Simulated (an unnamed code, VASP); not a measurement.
# Fe (Fe wire along [111], 19 atoms a period) in two plane-wave programs, part 2 of 3

One calculation is typed for both programs; each brings its own data sets. How far apart do they land? Of the first pair: The structure shown is the start of the unnamed-code relaxation below; VASP solves that cell, so the two are compared at the walk's first step.

VASP 6.6.1 and the unnamed code.

So far: Set-up; the unnamed code: relaxation, PBE.

**3. VASP: single point, PBE, start cell, pair 1**

Level of this step: PBE, spin-polarised from a ferromagnetic start; plane waves and PAW (Fe) (VASP).

The same cell, functional, mesh and smearing now go to VASP, with its own data sets.

Lines of VASP's logs that name or quote its potential files are left out.

Contents of INCAR:

```
SYSTEM = Fe
PREC = Accurate
ENCUT = 520
EDIFF = 1E-06
NELM = 200
ISMEAR = -1
SIGMA = 0.05
LREAL = .FALSE.
ALGO = Normal
GGA = PE
NBANDS = 133
ISPIN = 2
MAGMOM = 2.7 2.28 2.7 2.7 2.7 2.43 2.7 2.43 2.43 2.7 2.7 2.43 2.43 2.7 2.43 2.7 2.7 2.7 2.7
LASPH = .TRUE.
LMAXMIX = 4
LORBIT = 11
LWAVE = .FALSE.
LCHARG = .FALSE.
ISIF = 2
GGA_COMPAT = .FALSE.
KPAR = 4
```

Contents of POSCAR:

```
Fe
1.0
   14.8040000000      0.0000000000      0.0000000000
    0.0000000000     16.0430000000      0.0000000000
    0.0000000000      0.0000000000      2.4508520000
Fe
19
Direct
    0.3648262294      0.2839538740      0.0000000000
    0.5000000000      0.5000000000      0.0000000000
    0.6351737706      0.2839538740      0.0000000000
    0.7703475074      0.5000000000      0.0000000000
    0.2296524926      0.6440307299      0.3333334693
    0.3648262294      0.4279846039      0.3333334693
    0.5000000000      0.2119384778      0.3333334693
    0.5000000000      0.6440307299      0.3333334693
    0.6351737706      0.4279846039      0.3333334693
    0.7703475074      0.6440307299      0.3333334693
    0.2296524926      0.3559692701      0.6666665307
    0.3648262294      0.5720153961      0.6666665307
    0.5000000000      0.3559692701      0.6666665307
    0.5000000000      0.7880615222      0.6666665307
    0.6351737706      0.5720153961      0.6666665307
    0.7703475074      0.3559692701      0.6666665307
    0.2296524926      0.5000000000      0.0000000000
    0.3648262294      0.7160461260      0.0000000000
    0.6351737706      0.7160461260      0.0000000000
```

Contents of KPOINTS:

```
Automatic mesh
0
Gamma
1 1 33
0 0 0
```

The projector-augmented-wave data sets are Fe (PBE family, release 64).

Started as:

```console
$ mpirun -np 4 vasp_std
```

Numbers of over 12 decimals in the logs are rounded to 6 here.

The log of the run:

```text
[banner, memory and clock lines left out]
running    4 mpi-ranks, on    1 nodes
 distrk:  each k-point on    1 cores,    4 groups
 distr:  one band on    1 cores,    1 groups

 POSCAR found type information on POSCAR Fe
 POSCAR found :  1 types and      19 ions
|                                                                             |
|               ----> ADVICE to this user running VASP <----                  |
|                                                                             |
|     You have a (more or less) 'large supercell' and for larger cells it     |
|     might be more efficient to use real-space projection operators.         |
|     Therefore, try LREAL= Auto in the INCAR file.                           |
|     Mind: For very accurate calculation, you might also keep the            |
|     reciprocal projection scheme (i.e. LREAL=.FALSE.).                      |
|                                                                             |

 LDA part: xc-table for (Slater+PW92), standard interpolation
 POSCAR, INCAR and KPOINTS ok, starting setup
 FFT: planning ... GRIDC
 FFT: planning ... GRID_SOFT
 FFT: planning ... GRID
 WAVECAR not read
 entering main loop
       N       E                     dE             d eps       ncg     rms          rms(c)
DAV:   1     0.127998682810E+04    0.12800E+04   -0.59947E+04  9084   0.114E+03
DAV:   2    -0.541135191004E+02   -0.13341E+04   -0.12217E+04  9044   0.284E+02
DAV:   3    -0.157206120119E+03   -0.10309E+03   -0.87372E+02  9469   0.115E+02
DAV:   4    -0.160541323054E+03   -0.33352E+01   -0.32843E+01  9896   0.232E+01
DAV:   5    -0.160590594658E+03   -0.49272E-01   -0.49231E-01 10080   0.240E+00    0.451E+01
DAV:   6    -0.236901300858E+03   -0.76311E+02   -0.14011E+02 12579   0.136E+02    0.131E+02
DAV:   7    -0.156333753389E+03    0.80568E+02   -0.11339E+02 10643   0.941E+01    0.533E+01
DAV:   8    -0.162339404913E+03   -0.60057E+01   -0.48035E+01 11956   0.930E+01    0.730E+01
DAV:   9    -0.144036769998E+03    0.18303E+02   -0.43236E+01 12287   0.712E+01    0.344E+01
DAV:  10    -0.148825876374E+03   -0.47891E+01   -0.17048E+01 11892   0.559E+01    0.399E+01
DAV:  11    -0.142121945651E+03    0.67039E+01   -0.11771E+01 10829   0.327E+01    0.194E+01
DAV:  12    -0.142643382799E+03   -0.52144E+00   -0.34150E+00 10921   0.137E+01    0.142E+01
DAV:  13    -0.143081437461E+03   -0.43805E+00   -0.14490E+00 10141   0.143E+01    0.138E+01
DAV:  14    -0.142895690990E+03    0.18575E+00   -0.83512E-01 10275   0.125E+01    0.104E+01
[...]
DAV:  32    -0.143521344318E+03   -0.43363E-03   -0.40024E-05  9609   0.244E-02    0.221E-02
DAV:  33    -0.143521681049E+03   -0.33673E-03   -0.39236E-05  9629   0.208E-02    0.103E-02
DAV:  34    -0.143521902739E+03   -0.22169E-03   -0.18017E-05  9292   0.120E-02    0.707E-03
DAV:  35    -0.143522012831E+03   -0.11009E-03   -0.62792E-06  7951   0.773E-03    0.372E-03
DAV:  36    -0.143522033122E+03   -0.20292E-04   -0.95278E-07  6919   0.353E-03    0.282E-03
DAV:  37    -0.143522053903E+03   -0.20781E-04   -0.10815E-06  6912   0.322E-03    0.138E-03
DAV:  38    -0.143522061465E+03   -0.75613E-05   -0.68502E-07  6860   0.210E-03    0.132E-03
DAV:  39    -0.143522062253E+03   -0.78787E-06   -0.99536E-08  6399   0.128E-03
   1 F= -.14352206E+03 E0= -.14344410E+03  d E =-.155931E+00  mag=    50.6776
```

OUTCAR, selected parts (step 3):

```text
ion  position               nearest neighbor table
   1  0.365  0.284  0.000-   6 2.45  11 2.45  13 2.45   7 2.45   6 2.83  11 2.83  13 2.83   7 2.83

  LATTYP: Found a simple orthorhombic cell.
 ALAT       =     2.4508520000
 B/A-ratio  =     6.0403484176
 C/A-ratio  =     6.5458868997

 Subroutine GETGRP returns: Found  4 space group operations
 (whereof  4 operations were pure point group operations)

The static configuration has the point symmetry C_2h.

 Found     17 irreducible k-points:

   k-points           NKPTS =     17   k-points in BZ     NKDIM =     17   number of bands    NBANDS=    133

   dimension x,y,z NGX =   112 NGY =  120 NGZ =   18
   dimension x,y,z NGXF=   224 NGYF=  240 NGZF=   36

   ENCUT  =  520.0 eV  38.22 Ry    6.18 a.u.  27.53 29.83  4.56*2*pi/ulx,y,z

   NELECT =     152.0000    total number of electrons

 k-points in reciprocal lattice and weights: Automatic mesh
   0.00000000  0.00000000  0.00000000       0.030
   0.00000000  0.00000000  0.03030303       0.061
   0.00000000  0.00000000  0.06060606       0.061
   0.00000000  0.00000000  0.09090909       0.061
   0.00000000  0.00000000  0.12121212       0.061
   0.00000000  0.00000000  0.15151515       0.061
   0.00000000  0.00000000  0.18181818       0.061
   0.00000000  0.00000000  0.21212121       0.061
   0.00000000  0.00000000  0.24242424       0.061
[...]
0.00000000  0.00000000  0.45454545       0.061
   0.00000000  0.00000000  0.48484848       0.061

 average (electrostatic) potential at core
       1 -49.4052       2 -49.3333       3 -49.4052       4 -49.4048       5 -49.4871
       6 -49.3280       7 -49.4866       8 -49.3275       9 -49.3280      10 -49.4871
      11 -49.4871      12 -49.3280      13 -49.3275      14 -49.4866      15 -49.3280
      16 -49.4871      17 -49.4048      18 -49.4052      19 -49.4052

 E-fermi :  -0.2678

 spin component 1
 k-point     1 :       0.0000    0.0000    0.0000
  band No.  band energies     occupation
    ...
    104      -0.8581      0.99999
    105      -0.6719      0.99969
    106      -0.4231      0.95713
    107      -0.4027      0.93682
    108      -0.2716      0.51902
    109      -0.1098      0.04071
    110      -0.0069      0.00538
    111       0.3221      0.00001
    112       0.3567      0.00000
    113       1.0307      0.00000
    ...

 k-point     2 :       0.0000    0.0000    0.0303
  band No.  band energies     occupation
    ...
    103      -0.7701      0.99996
    104      -0.7635      0.99995
    105      -0.6419      0.99944
    106      -0.4113      0.94631
    107      -0.3902      0.92031
    108      -0.2086      0.23425
    109      -0.0755      0.02089
    110       0.0295      0.00261
    111       0.4150      0.00000
    112       0.4482      0.00000
    ...

 k-point     3 :       0.0000    0.0000    0.0606
  band No.  band energies     occupation
    ...
    103      -0.6668      0.99966
    104      -0.6642      0.99964
    105      -0.5966      0.99861
    106      -0.3401      0.80938
    107      -0.3171      0.72806
    108      -0.0441      0.01127
    109       0.0371      0.00224
    110       0.1435      0.00027
    111       0.6372      0.00000
    112       0.6687      0.00000
    ...

 k-point     4 :       0.0000    0.0000    0.0909
  band No.  band energies     occupation
    ...
    101      -0.7431      0.99993
    102      -0.7260      0.99990
    103      -0.5886      0.99837
    104      -0.5881      0.99835
    105      -0.5662      0.99744
    106      -0.2127      0.24911
    107      -0.1849      0.16007
    108       0.1828      0.00012
    109       0.2301      0.00005
    110       0.3338      0.00001
    ...

 k-point     5 :       0.0000    0.0000    0.1212
  band No.  band energies     occupation
    ...
    101      -0.5729      0.99777
    102      -0.5570      0.99693
    103      -0.5453      0.99612
    104      -0.5337      0.99512
    105      -0.5327      0.99502
    106      -0.0529      0.01340
    107      -0.0196      0.00693
    108       0.4486      0.00000
    109       0.4844      0.00000
    110       0.5835      0.00000
    ...

 k-point     6 :       0.0000    0.0000    0.1515
  band No.  band energies     occupation
    ...
    101      -0.5183      0.99338
    102      -0.5047      0.99131
    103      -0.5046      0.99129
    104      -0.3705      0.88629
    105      -0.3508      0.84009
    106       0.1323      0.00033
    107       0.1702      0.00016
    108       0.7432      0.00000
    109       0.7785      0.00000
    110       0.8743      0.00000
    ...

  Total       -2.7991113     -2.8042959     -1.3979069      0.0000000      0.0079959      0.0000000
  in kB       -7.7045807     -7.7188512     -3.8477522      0.0000000      0.0220088      0.0000000
  external PRESSURE =      -6.4237280 kB  Pullay stress =       0.0000000 kB

  energy-cutoff  :      520.00
  volume of cell :      582.08
      direct lattice vectors                 reciprocal lattice vectors
    14.804000000  0.000000000  0.000000000     0.067549311  0.000000000  0.000000000
     0.000000000 16.043000000  0.000000000     0.000000000  0.062332481  0.000000000
     0.000000000  0.000000000  2.450852000     0.000000000  0.000000000  0.408021374

 POSITION                                       TOTAL-FORCE (eV/Angst)
 -----------------------------------------------------------------------------------
      5.40089      4.55547      0.00000        -0.062316     -0.106783      0.000042
      7.40200      8.02150      0.00000         0.000000      0.000000      0.000000
      9.40311      4.55547      0.00000         0.062316     -0.106783      0.000042
     11.40422      8.02150      0.00000         0.128267      0.000000      0.000000
      3.39978     10.33218      0.81695         0.373266     -0.219344      0.136105
      5.40089      6.86616      0.81695        -0.222679     -0.125452     -0.006389
      7.40200      3.40013      0.81695         0.000000      0.436075      0.133808
      7.40200     10.33218      0.81695         0.000000      0.255372     -0.005678
      9.40311      6.86616      0.81695         0.222679     -0.125452     -0.006389
     11.40422     10.33218      0.81695        -0.373266     -0.219344      0.136105
      3.39978      5.71082      1.63390         0.373266      0.219344     -0.136105
      5.40089      9.17684      1.63390        -0.222679      0.125452      0.006389
      7.40200      5.71082      1.63390         0.000000     -0.255372      0.005678
      7.40200     12.64287      1.63390         0.000000     -0.436075     -0.133808
      9.40311      9.17684      1.63390         0.222679      0.125452      0.006389
     11.40422      5.71082      1.63390        -0.373266      0.219344     -0.136105
      3.39978      8.02150      0.00000        -0.128267      0.000000      0.000000
      5.40089     11.48753      0.00000        -0.062316      0.106783     -0.000042
      9.40311     11.48753      0.00000         0.062316      0.106783     -0.000042
 -----------------------------------------------------------------------------------
    total drift:                                0.000000      0.000000     -0.000000

  FREE ENERGIE OF THE ION-ELECTRON SYSTEM (eV)
  ---------------------------------------------------
  free  energy   TOTEN  =      -143.5220622525 eV

  energy  without entropy=     -143.3661312756  energy(sigma->0) =     -143.44409676

 total charge
# of ion       s       p       d       tot
------------------------------------------
    1        0.472   0.404   6.214   7.090
    2        0.486   0.539   6.252   7.277
    3        0.472   0.404   6.214   7.090
    4        0.472   0.404   6.214   7.090
    5        0.479   0.320   6.215   7.014
    6        0.483   0.531   6.263   7.277
    7        0.479   0.320   6.215   7.014
    8        0.483   0.531   6.263   7.277
    9        0.483   0.531   6.263   7.277
   10        0.479   0.320   6.215   7.014
   11        0.479   0.320   6.215   7.014
   12        0.483   0.531   6.263   7.277
   13        0.483   0.531   6.263   7.277
   14        0.479   0.320   6.215   7.014
   15        0.483   0.531   6.263   7.277
   16        0.479   0.320   6.215   7.014
   17        0.472   0.404   6.214   7.090
   18        0.472   0.404   6.214   7.090
   19        0.472   0.404   6.214   7.090
--------------------------------------------------
tot          9.089   8.071 118.404 135.564

 magnetization (x)
# of ion       s       p       d       tot
------------------------------------------
    1       -0.004  -0.021   2.697   2.672
    2       -0.015  -0.059   2.322   2.249
    3       -0.004  -0.021   2.697   2.672
    4       -0.004  -0.021   2.698   2.673
    5        0.009   0.015   2.765   2.789
    6       -0.015  -0.059   2.483   2.408
    7        0.009   0.015   2.764   2.788
    8       -0.015  -0.059   2.484   2.410
    9       -0.015  -0.059   2.483   2.408
   10        0.009   0.015   2.765   2.789
   11        0.009   0.015   2.765   2.789
   12       -0.015  -0.059   2.483   2.408
   13       -0.015  -0.059   2.484   2.410
   14        0.009   0.015   2.764   2.788
   15       -0.015  -0.059   2.483   2.408
   16        0.009   0.015   2.765   2.789
   17       -0.004  -0.021   2.698   2.673
   18       -0.004  -0.021   2.697   2.672
   19       -0.004  -0.021   2.697   2.672
--------------------------------------------------
tot         -0.074  -0.448  49.991  49.468

[... 6 further parts left out ...]
```

The magnetic state follows from one typed start and may not be the lowest.

**4. Comparison**

Known differences besides the potentials themselves: VASP starts from the moments at which the unnamed code ended; the data sets hold 304 valence electrons in the unnamed code (on its PAW soft_1 files) and 152 in VASP; the cutoff is 420 eV in the unnamed code and 520 eV in VASP. Total energies have different zeros and are not compared.

Forces on 10 of the 19 atoms, those with the largest forces and the largest differences (eV/Å; atoms numbered as in POSCAR):

| atom | unnamed code x, y, z | VASP x, y, z |
| --- | --- | --- |
| Fe5 | 0.361, -0.213, 0.146 | 0.373, -0.219, 0.136 |
| Fe6 | -0.203, -0.114, -0.009 | -0.223, -0.125, -0.006 |
| Fe7 | 0.000, 0.422, 0.144 | 0.000, 0.436, 0.134 |
| Fe8 | 0.000, 0.231, -0.008 | 0.000, 0.255, -0.006 |
| Fe9 | 0.203, -0.114, -0.009 | 0.223, -0.125, -0.006 |
| Fe10 | -0.361, -0.213, 0.146 | -0.373, -0.219, 0.136 |
| Fe11 | 0.361, 0.213, -0.146 | 0.373, 0.219, -0.136 |
| Fe13 | 0.000, -0.231, 0.008 | 0.000, -0.255, 0.006 |
| Fe14 | 0.000, -0.422, -0.144 | 0.000, -0.436, -0.134 |
| Fe16 | -0.361, 0.213, -0.146 | -0.373, 0.219, -0.136 |

The forces differ by 9.9 meV/Å r.m.s., which is 5.7 % of the r.m.s. force of 0.174 eV/Å (both taken over all components). Moments aren't recorded for both runs of this pair, so they may hold unlike magnetic states.

**5. The unnamed code: relaxation, PBE**

This run makes the geometry at which the two programs are then compared.

The structure compared here is the end of the unnamed-code relaxation.

This is the run of step 2 again, met here at its other cell.

[end of part 2 of 3]

[Lines on the potential files, build, host, timing and source positions are cut from VASP's logs without a mark.]

[Logs are printed without paths, hosts, clocks, repeated set-up lines and the standing remarks that a program may print on its own settings, such as how far it seeks lower states.]

[Hosts, paths, dates, database ids (printed as entryN), source tags and the programs' standing remarks are cut or masked in the printed files.]

[VASP runs that did not converge can be left out without a line of their own.]
